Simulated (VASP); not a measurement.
TiRu (space group Pm-3m): the measured cell of entry 1537946 of the Crystallography Open Database is

```cif
data_RuTi
_chemical_formula_sum 'Ti1 Ru1'
_space_group_name_H-M_alt 'P 1'
_space_group_IT_number 1
_cell_length_a 3.07000
_cell_length_b 3.07000
_cell_length_c 3.07000
_cell_angle_alpha 90.000
_cell_angle_beta 90.000
_cell_angle_gamma 90.000
loop_
_space_group_symop_operation_xyz
  'x, y, z'
loop_
_atom_site_label
_atom_site_type_symbol
_atom_site_fract_x
_atom_site_fract_y
_atom_site_fract_z
_atom_site_occupancy
Ti1 Ti 0.50000 0.50000 0.50000 1
Ru1 Ru 0.00000 0.00000 0.00000 1
```

Level of theory: PBE GGA with D3 dispersion (Becke-Johnson damping), VASP's PBE PAW potentials (set 64) (plane waves; VASP). Numerical set-up: 400 eV cut-off, 13×13×13 Γ-centred mesh, tetrahedra with Blöchl corrections, potentials Ti_sv Ru_pv.

The calculation is for a static lattice at zero pressure; the measurement, whose temperature isn't given here, holds thermal and zero-point expansion. The entry's conditions were not checked, so it may have been measured under pressure.

Problem. How far does the relaxed conventional cell lie from the measured one?

Solution. 
```json
[
 {"": "a (Å)", "measured": "3.070", "computed": "3.042", "difference": "-0.9 %"},
 {"": "V (Å³/atom)", "measured": "14.47", "computed": "14.07", "difference": "-2.7 %"}
]
```

The structure comes from a measured TiRu entry (Pm-3m) of the Crystallography Open Database, whose conditions weren't checked. It was relaxed first. Symmetry was kept, so distortions that lower it aren't found.
